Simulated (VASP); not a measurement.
Level of theory: exact exchange on PBE orbitals, VASP's PBE PAW potentials (set 64) (plane waves; VASP).

A VASP calculation is set up with these files.

**INCAR**
```
AEXX = 1.0
ENCUT = 350   # plane-wave cut-off (eV)
LHFCALC = .TRUE.
EDIFF = 1E-8   # SCF stop (eV)
SIGMA = 0.1   # width (eV)
LWAVE = .FALSE.
GGA = PE   # PBE
LASPH = .TRUE.
ISMEAR = -1
ALGO = Eigenval
ISYM = 3
LCHARG = .FALSE.
LREAL = .FALSE.
SYSTEM = Al
AGGAC = 0.0
ALDAC = 0.0
PREC = Normal
NELM = 1   # most electronic steps
PRECFOCK = Normal
```

**POSCAR**
```
Al
1.0
  0.0000000000   2.0776210000   2.0776210000
  2.0776210000   0.0000000000   2.0776210000
  2.0776210000   2.0776210000   0.0000000000
Al
1
direct
  0.0000000000   0.0000000000   0.0000000000
```

**KPOINTS**
```
Regular mesh
0
G
  8 8 8
0 0 0
```

POTCAR, in this order: Al_GW (PBE.64 set). Program: vasp_std. Read from the step before: WAVECAR.

The run wrote:

OSZICAR:
```
       N       E                     dE             d eps       ncg     rms          rms(c)
EIG:   1    -0.438871490857E+01   -0.43887E+01    0.00000E+00     0   0.000E+00
   1 F= -.43887149E+01 E0= -.43819291E+01  d E =-.135717E-01
```

File OUTCAR:
```
------------------------ aborting loop because EDIFF is reached ----------------------------------------
  volume of cell :       17.94
      direct lattice vectors                 reciprocal lattice vectors
     0.000000000  2.077621000  2.077621000    -0.240659870  0.240659870  0.240659870
     2.077621000  0.000000000  2.077621000     0.240659870 -0.240659870  0.240659870
     2.077621000  2.077621000  0.000000000     0.240659870  0.240659870 -0.240659870
 POSITION                                       TOTAL-FORCE (eV/Angst)
 -----------------------------------------------------------------------------------
      0.00000      0.00000      0.00000         0.000000      0.000000      0.000000
 -----------------------------------------------------------------------------------
    total drift:                                0.000000      0.000000      0.000000
  FREE ENERGIE OF THE ION-ELECTRON SYSTEM (eV)
  ---------------------------------------------------
  free  energy   TOTEN  =        -4.3887149086 eV

  energy  without entropy=       -4.3751431957  energy(sigma->0) =       -4.38192905

  exchange ACFDT corr.  =        -0.04754448  see jH, gK, PRB 81, 115126
```
(Selected blocks of OUTCAR.)

This step gives the energy with exact exchange on fixed PBE orbitals and holds no correlation energy.

The compound is Al in the fcc structure. This cell is one point of a volume scan, at 1.08 of the reference volume. The k-mesh is coarse (spacing up to 0.33 per Å, 2π included), so the numbers may not be converged in it.
